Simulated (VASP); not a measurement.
Level of theory: LDA (Ceperley-Alder, Perdew-Zunger), VASP's LDA PAW potentials (set 64) (plane waves; VASP 6.6.1).

A VASP calculation is set up with these files.

**INCAR**
```
SYSTEM = Cu3Au
PREC = Accurate; ENCUT = 400; LREAL = .FALSE.
LASPH = .TRUE.
EDIFF = 1E-7; NELM = 100; ALGO = Normal
LMAXMIX = 6
ISMEAR = 1; SIGMA = 0.1
IBRION = 6; NSW = 1; ISIF = 2
POTIM = 0.015; NFREE = 2
LWAVE = .FALSE.; LCHARG = .FALSE.
LPHON_DISPERSION = .TRUE.
```

KPOINTS:
```
kpoints
0
gamma
 3 3 3
0 0 0
```

File QPOINTS:
```
k-points along high-symmetry lines
13
Line-mode
Cartesian
  0.000000   0.000000   0.000000 ! GAMMA
  0.000000   0.136062   0.000000 ! X

  0.000000   0.136062   0.000000 ! X
  0.136062   0.136062   0.000000 ! M

  0.136062   0.136062   0.000000 ! M
  0.000000   0.000000   0.000000 ! GAMMA

  0.000000   0.000000   0.000000 ! GAMMA
  0.136062   0.136062   0.136062 ! R

  0.136062   0.136062   0.136062 ! R
  0.000000   0.136062   0.000000 ! X

  0.136062   0.136062   0.136062 ! R
  0.136062   0.136062   0.000000 ! M
```

**POSCAR**
```
Cu3Au
7.3496130
  1.0000000027   0.0000000000   0.0000000000
  0.0000000000   1.0000000027   0.0000000000
  0.0000000000   0.0000000000   1.0000000027
Cu Au
24 8
Cart
  0.0000000000   0.2500000007   0.2500000007
  0.0000000000   0.2500000007   0.7500000021
  0.0000000000   0.7500000021   0.2500000007
  0.0000000000   0.7500000021   0.7500000021
  0.5000000014   0.2500000007   0.2500000007
  0.5000000014   0.2500000007   0.7500000021
  0.5000000014   0.7500000021   0.2500000007
  0.5000000014   0.7500000021   0.7500000021
  0.2500000007   0.0000000000   0.2500000007
  0.2500000007   0.0000000000   0.7500000021
  0.2500000007   0.5000000014   0.2500000007
  0.2500000007   0.5000000014   0.7500000021
  0.7500000021   0.0000000000   0.2500000007
  0.7500000021   0.0000000000   0.7500000021
  0.7500000021   0.5000000014   0.2500000007
  0.7500000021   0.5000000014   0.7500000021
  0.2500000007   0.2500000007   0.0000000000
  0.2500000007   0.2500000007   0.5000000014
  0.2500000007   0.7500000021   0.0000000000
  0.2500000007   0.7500000021   0.5000000014
  0.7500000021   0.2500000007   0.0000000000
  0.7500000021   0.2500000007   0.5000000014
  0.7500000021   0.7500000021   0.0000000000
  0.7500000021   0.7500000021   0.5000000014
  0.0000000000   0.0000000000   0.0000000000
  0.0000000000   0.0000000000   0.5000000014
  0.0000000000   0.5000000014   0.0000000000
  0.0000000000   0.5000000014   0.5000000014
  0.5000000014   0.0000000000   0.0000000000
  0.5000000014   0.0000000000   0.5000000014
  0.5000000014   0.5000000014   0.0000000000
  0.5000000014   0.5000000014   0.5000000014
```

POTCAR, in this order: Cu Au (LDA.64 set). Program: vasp_std.

The resulting files:

File OSZICAR:
```
...
DAV:   4    -0.171120256771E+03   -0.10001E+03   -0.92942E+02  2503   0.125E+02
DAV:   5    -0.173969363643E+03   -0.28491E+01   -0.28179E+01  2576   0.225E+01    0.487E+01
DAV:   6    -0.158488931308E+03    0.15480E+02   -0.20551E+02  2048   0.119E+02    0.206E+01
DAV:   7    -0.150525443646E+03    0.79635E+01   -0.52118E+01  2040   0.916E+01    0.151E+01
DAV:   8    -0.150246050455E+03    0.27939E+00   -0.46662E+00  2517   0.112E+01    0.986E+00
DAV:   9    -0.150684554906E+03   -0.43850E+00   -0.44678E+00  2712   0.202E+01    0.111E+01
DAV:  10    -0.149927437651E+03    0.75712E+00   -0.20872E+00  2701   0.170E+01    0.409E-01
DAV:  11    -0.149961155279E+03   -0.33718E-01   -0.36198E-01  2072   0.188E+00    0.855E-01
DAV:  12    -0.149959344963E+03    0.18103E-02   -0.58228E-03  2192   0.322E-01    0.338E-01
DAV:  13    -0.149958831406E+03    0.51356E-03   -0.17776E-03  2120   0.146E-01    0.157E-01
DAV:  14    -0.149958714515E+03    0.11689E-03   -0.50238E-04  2824   0.173E-01    0.169E-02
DAV:  15    -0.149958729300E+03   -0.14786E-04   -0.16474E-04  2160   0.551E-02    0.579E-03
DAV:  16    -0.149958730502E+03   -0.12011E-05   -0.20964E-06  2152   0.124E-02    0.139E-02
DAV:  17    -0.149958728555E+03    0.19463E-05   -0.84041E-06  2680   0.302E-02    0.665E-03
DAV:  18    -0.149958728547E+03    0.79453E-08   -0.14600E-06  2424   0.666E-03    0.215E-03
DAV:  19    -0.149958728499E+03    0.48618E-07   -0.29010E-08   960   0.226E-03
   1 F= -.14995873E+03 E0= -.14995968E+03  d E =0.285633E-02
 Found     3 degrees of freedom:
       N       E                     dE             d eps       ncg     rms          rms(c)
DAV:   1    -0.149956417382E+03    0.23112E-02   -0.12853E+00  2623   0.241E+00    0.696E-02
DAV:   2    -0.149958386017E+03   -0.19686E-02   -0.20511E-02  3872   0.708E-01    0.929E-02
DAV:   3    -0.149958339923E+03    0.46094E-04   -0.65663E-04  2746   0.335E-01    0.603E-02
DAV:   4    -0.149958310993E+03    0.28930E-04   -0.10257E-04  2848   0.847E-02    0.511E-02
DAV:   5    -0.149958249528E+03    0.61465E-04   -0.16200E-04  3928   0.109E-01    0.161E-02
DAV:   6    -0.149958247081E+03    0.24474E-05   -0.20887E-05  3104   0.944E-02    0.830E-03
DAV:   7    -0.149958246763E+03    0.31796E-06   -0.70672E-06  3064   0.402E-02    0.514E-03
DAV:   8    -0.149958246502E+03    0.26094E-06   -0.19695E-06  3096   0.123E-02    0.283E-03
DAV:   9    -0.149958246443E+03    0.58506E-07   -0.50831E-07  2440   0.109E-02
   2 F= -.14995825E+03 E0= -.14995920E+03  d E =0.285057E-02
       N       E                     dE             d eps       ncg     rms          rms(c)
DAV:   1    -0.149951178664E+03    0.70678E-02   -0.43890E+00  2603   0.451E+00    0.144E-01
DAV:   2    -0.149958828208E+03   -0.76495E-02   -0.80282E-02  3864   0.140E+00    0.190E-01
DAV:   3    -0.149958594494E+03    0.23371E-03   -0.26718E-03  2744   0.717E-01    0.119E-01
DAV:   4    -0.149958468829E+03    0.12566E-03   -0.50253E-04  2904   0.190E-01    0.966E-02
DAV:   5    -0.149958258108E+03    0.21072E-03   -0.64139E-04  3912   0.248E-01    0.315E-02
DAV:   6    -0.149958249860E+03    0.82476E-05   -0.93301E-05  3336   0.198E-01    0.171E-02
DAV:   7    -0.149958247772E+03    0.20880E-05   -0.26463E-05  3000   0.849E-02    0.978E-03
DAV:   8    -0.149958246635E+03    0.11375E-05   -0.78047E-06  3288   0.248E-02    0.493E-03
DAV:   9    -0.149958246481E+03    0.15346E-06   -0.19447E-06  3000   0.207E-02    0.287E-03
DAV:  10    -0.149958246420E+03    0.61096E-07   -0.64389E-07  2656   0.136E-02
   3 F= -.14995825E+03 E0= -.14995920E+03  d E =0.285020E-02
       N       E                     dE             d eps       ncg     rms          rms(c)
DAV:   1    -0.149953964200E+03    0.42823E-02   -0.25617E+00  3490   0.351E+00    0.130E-01
DAV:   2    -0.149958044822E+03   -0.40806E-02   -0.43000E-02  5160   0.108E+00    0.138E-01
DAV:   3    -0.149957908016E+03    0.13681E-03   -0.16466E-03  3640   0.619E-01    0.764E-02
DAV:   4    -0.149957824738E+03    0.83278E-04   -0.36269E-04  4656   0.170E-01    0.484E-02
DAV:   5    -0.149957778775E+03    0.45964E-04   -0.21753E-04  5144   0.175E-01    0.208E-02
DAV:   6    -0.149957774445E+03    0.43302E-05   -0.42981E-05  4128   0.134E-01    0.118E-02
DAV:   7    -0.149957773038E+03    0.14068E-05   -0.11586E-05  4104   0.611E-02    0.579E-03
DAV:   8    -0.149957772472E+03    0.56595E-06   -0.42279E-06  4944   0.170E-02    0.328E-03
DAV:   9    -0.149957772378E+03    0.93649E-07   -0.12186E-06  3528   0.151E-02    0.217E-03
DAV:  10    -0.149957772278E+03    0.10007E-06   -0.43650E-07  3088   0.839E-03    0.706E-04
DAV:  11    -0.149957772252E+03    0.26630E-07   -0.11085E-07  2080   0.409E-03
   4 F= -.14995777E+03 E0= -.14995872E+03  d E =0.285600E-02
       N       E                     dE             d eps       ncg     rms          rms(c)
DAV:   1    -0.149952022957E+03    0.57493E-02   -0.40039E+00  3461   0.435E+00    0.192E-01
DAV:   2    -0.149958338434E+03   -0.63155E-02   -0.67218E-02  5184   0.136E+00    0.197E-01
DAV:   3    -0.149958045390E+03    0.29304E-03   -0.26426E-03  3640   0.806E-01    0.122E-01
DAV:   4    -0.149957865641E+03    0.17975E-03   -0.66310E-04  4760   0.239E-01    0.762E-02
DAV:   5    -0.149957782012E+03    0.83630E-04   -0.47734E-04  5232   0.260E-01    0.284E-02
DAV:   6    -0.149957775980E+03    0.60315E-05   -0.77991E-05  4032   0.184E-01    0.158E-02
DAV:   7    -0.149957773510E+03    0.24707E-05   -0.20027E-05  3928   0.814E-02    0.828E-03
DAV:   8    -0.149957772346E+03    0.11640E-05   -0.73132E-06  4912   0.245E-02    0.422E-03
DAV:   9    -0.149957772303E+03    0.42761E-07   -0.21358E-06  3720   0.208E-02    0.270E-03
DAV:  10    -0.149957772259E+03    0.44325E-07   -0.64851E-07  3200   0.110E-02
   5 F= -.14995777E+03 E0= -.14995872E+03  d E =0.285565E-02
       N       E                     dE             d eps       ncg     rms          rms(c)
DAV:   1    -0.149950005982E+03    0.77663E-02   -0.26395E+00  2571   0.333E+00    0.139E-01
DAV:   2    -0.149957618636E+03   -0.76127E-02   -0.77769E-02  3861   0.123E+00    0.108E-01
DAV:   3    -0.149957589394E+03    0.29241E-04   -0.17990E-03  3224   0.506E-01    0.827E-02
DAV:   4    -0.149957512874E+03    0.76520E-04   -0.28489E-04  3088   0.287E-01    0.591E-02
DAV:   5    -0.149957431754E+03    0.81120E-04   -0.29577E-04  4064   0.118E-01    0.202E-02
DAV:   6    -0.149957427256E+03    0.44985E-05   -0.37279E-05  3760   0.856E-02    0.110E-02
DAV:   7    -0.149957426594E+03    0.66176E-06   -0.16464E-05  3016   0.672E-02    0.811E-03
DAV:   8    -0.149957425511E+03    0.10825E-05   -0.52671E-06  3712   0.353E-02    0.325E-03
DAV:   9    -0.149957425377E+03    0.13409E-06   -0.17787E-06  3872   0.142E-02    0.105E-03
DAV:  10    -0.149957425364E+03    0.13679E-07   -0.28236E-07  1744   0.845E-03
   6 F= -.14995743E+03 E0= -.14995838E+03  d E =0.285473E-02
       N       E                     dE             d eps       ncg     rms          rms(c)
DAV:   1    -0.149939734637E+03    0.17691E-01   -0.46530E+00  2532   0.334E+00    0.170E-01
DAV:   2    -0.149957833600E+03   -0.18099E-01   -0.18410E-01  3861   0.171E+00    0.138E-01
DAV:   3    -0.149957821236E+03    0.12364E-04   -0.36947E-03  3589   0.557E-01    0.117E-01
DAV:   4    -0.149957676957E+03    0.14428E-03   -0.36967E-04  3181   0.316E-01    0.931E-02
DAV:   5    -0.149957427293E+03    0.24966E-03   -0.96723E-04  3848   0.133E-01    0.221E-02
DAV:   6    -0.149957425232E+03    0.20605E-05   -0.53241E-05  4200   0.720E-02    0.116E-02
DAV:   7    -0.149957425409E+03   -0.17670E-06   -0.12011E-05  2856   0.458E-02    0.778E-03
DAV:   8    -0.149957425477E+03   -0.68132E-07   -0.56386E-06  3016   0.458E-02    0.492E-03
DAV:   9    -0.149957425290E+03    0.18641E-06   -0.15293E-06  3408   0.215E-02    0.994E-04
DAV:  10    -0.149957425317E+03   -0.26535E-07   -0.36529E-07  2000   0.467E-03
   7 F= -.14995743E+03 E0= -.14995838E+03  d E =0.285496E-02
```

**OUTCAR**
```
------------------------ aborting loop because EDIFF is reached ----------------------------------------
  FORCE on cell =-STRESS in cart. coord.  units (eV):
  Direction    XX          YY          ZZ          XY          YZ          ZX
  --------------------------------------------------------------------------------------
  Total       -0.8380836     -0.8393122     -0.8393122      0.0000000      0.0000000      0.0000000
  in kB       -3.3822406     -3.3871988     -3.3871988      0.0000000      0.0000000      0.0000000
  external PRESSURE =      -3.3855460 kB  Pullay stress =       0.0000000 kB
  volume of cell :      397.00
      direct lattice vectors                 reciprocal lattice vectors
     7.349613020  0.000000000  0.000000000     0.136061585  0.000000000  0.000000000
     0.000000000  7.349613020  0.000000000     0.000000000  0.136061585  0.000000000
     0.000000000  0.000000000  7.349613020     0.000000000  0.000000000  0.136061585
 POSITION                                       TOTAL-FORCE (eV/Angst)
 -----------------------------------------------------------------------------------
      0.00000      1.83740      1.83740         0.003637     -0.000062     -0.000062
      0.00000      1.83740      5.51221         0.003637     -0.000062      0.000062
      0.00000      5.51221      1.83740         0.003637      0.000062     -0.000062
      0.00000      5.51221      5.51221         0.003637      0.000062      0.000062
      3.67481      1.83740      1.83740        -0.001307     -0.000000     -0.000000
      3.67481      1.83740      5.51221        -0.001307     -0.000000      0.000000
      3.67481      5.51221      1.83740        -0.001307      0.000000     -0.000000
      3.67481      5.51221      5.51221        -0.001307      0.000000      0.000000
      1.83740      0.00000      1.83740        -0.021816     -0.000000     -0.023969
      1.83740      0.00000      5.51221        -0.021816     -0.000000      0.023969
      1.83740      3.67481      1.83740        -0.000115     -0.000000      0.000283
      1.83740      3.67481      5.51221        -0.000115     -0.000000     -0.000283
      5.51221      0.00000      1.83740        -0.022837     -0.000000      0.025423
      5.51221      0.00000      5.51221        -0.022837     -0.000000     -0.025423
      5.51221      3.67481      1.83740        -0.000128     -0.000000     -0.000287
      5.51221      3.67481      5.51221        -0.000128     -0.000000      0.000287
      1.83740      1.83740      0.00000        -0.021816     -0.023969      0.000000
      1.83740      1.83740      3.67481        -0.000115      0.000283      0.000000
      1.83740      5.51221      0.00000        -0.021816      0.023969     -0.000000
      1.83740      5.51221      3.67481        -0.000115     -0.000283      0.000000
      5.51221      1.83740      0.00000        -0.022837      0.025423      0.000000
      5.51221      1.83740      3.67481        -0.000128     -0.000287      0.000000
      5.51221      5.51221      0.00000        -0.022837     -0.025423      0.000000
      5.51221      5.51221      3.67481        -0.000128      0.000287      0.000000
     -0.01500      0.00000      0.00000         0.173511     -0.000000     -0.000000
      0.00000      0.00000      3.67481         0.001675     -0.000000      0.000000
      0.00000      3.67481      0.00000         0.001675     -0.000000     -0.000000
      0.00000      3.67481      3.67481         0.003104     -0.000000      0.000000
      3.67481      0.00000      0.00000        -0.010411     -0.000000      0.000000
      3.67481      0.00000      3.67481         0.002171     -0.000000      0.000000
      3.67481      3.67481      0.00000         0.002171     -0.000000      0.000000
      3.67481      3.67481      3.67481        -0.003628     -0.000000     -0.000000
 -----------------------------------------------------------------------------------
    total drift:                               -0.000194      0.000004      0.000003
  FREE ENERGIE OF THE ION-ELECTRON SYSTEM (eV)
  ---------------------------------------------------
  free  energy   TOTEN  =      -149.9574253170 eV

  energy  without entropy=     -149.9602802769  energy(sigma->0) =     -149.95837697
```
(Selected blocks of OUTCAR.)

The cell is a supercell, built from Cu3Au (L1_2).
